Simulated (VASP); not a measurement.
A convergence study with VASP on Cu (space group Fm-3m): a few settings are varied, all else stays as given below, so the limit is that of these other settings.

```yaml
crystal:
  lattice:
    - [0.00000, 1.81042, 1.81042]
    - [1.81042, 0.00000, 1.81042]
    - [1.81042, 1.81042, 0.00000]
  atoms:
    - { symbol: Cu, position: [0.00000, 0.00000, 0.00000] }
```

Method: PBE GGA, VASP's PBE PAW potentials (set 64) (plane waves; VASP). The last row used: 300 eV cut-off, 22×22×22 Γ-centred mesh shifted by (0.5, 0.5, 0.5), Gaussian smearing of 0.10 eV, potentials Cu.

| setting | E (eV/atom) | pressure (GPa) | irreducible k-points |
|---|---|---|---|
| 3×3×3 mesh | -3.7062 | -1.32 | 6 |
| 4×4×4 mesh | -3.6660 | 0.68 | 10 |
| 5×5×5 mesh | -3.7220 | -1.24 | 19 |
| 6×6×6 mesh | -3.7159 | -1.44 | 28 |
| 7×7×7 mesh | -3.7245 | -0.89 | 44 |
| 8×8×8 mesh | -3.7290 | -1.35 | 60 |
| 9×9×9 mesh | -3.7260 | -0.92 | 85 |
| 10×10×10 mesh | -3.7294 | -0.99 | 110 |
| 11×11×11 mesh | -3.7294 | -1.31 | 146 |
| 12×12×12 mesh | -3.7283 | -1.16 | 182 |
| 13×13×13 mesh | -3.7285 | -1.24 | 231 |
| 15×15×15 mesh | -3.7278 | -1.22 | 344 |
| 16×16×16 mesh | -3.7280 | -1.25 | 408 |
| 18×18×18 mesh | -3.7276 | -1.25 | 570 |
| 20×20×20 mesh | -3.7272 | -1.23 | 770 |
| 22×22×22 mesh | -3.7271 | -1.23 | 1012 |

On the coarsest meshes energy and pressure scatter rather than follow a trend, so a single value near the limit there is chance. This shift breaks the cubic symmetry of the mesh in the fcc primitive cell. The pressures also hold the Pulay stress of the 300 eV cut-off, which a denser mesh doesn't remove.

Left out are rungs that failed or repeat a setting and relaxations that didn't move; long series are thinned to 24 rows.

The structure is a typed Cu crystal (space group no. 225). The cell was not relaxed at this level.
